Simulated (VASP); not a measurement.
Given:

```xyz
2
Lattice="0.0000 3.0446 3.0446 3.0446 0.0000 3.0446 3.0446 3.0446 0.0000" Properties=species:S:1:pos:R:3 pbc="T T T"
Hg     0.0000     0.0000     0.0000
Se     1.5223     1.5223     1.5223
```

Method: SCAN meta-GGA, VASP's PBE PAW potentials (set 64) (plane waves; VASP 6.6.1). Numerical set-up: 520 eV cut-off, 10×10×10 Γ-centred mesh, first-order Methfessel-Paxton smearing of 0.10 eV, potentials Hg Se.

Unless said otherwise, spin-orbit coupling is left out, though it shifts the bands of the heavy elements here.

Question: What does the run give for the energy per atom (σ→0), pressure, band gap (on the k-mesh) with the smallest direct gap where there is one?

Answer: 
```yaml
band gap (on the k-mesh): none (metal, semimetal or under 0.01 eV)
energy per atom (σ→0): -44.285 eV/atom
pressure: 1.69 GPa
```

Total energies compare only between runs with the same potentials, cut-off and functional.

The compound is HgSe in the zinc blende structure. This cell is one point of a volume scan, at 0.97 of the reference volume.
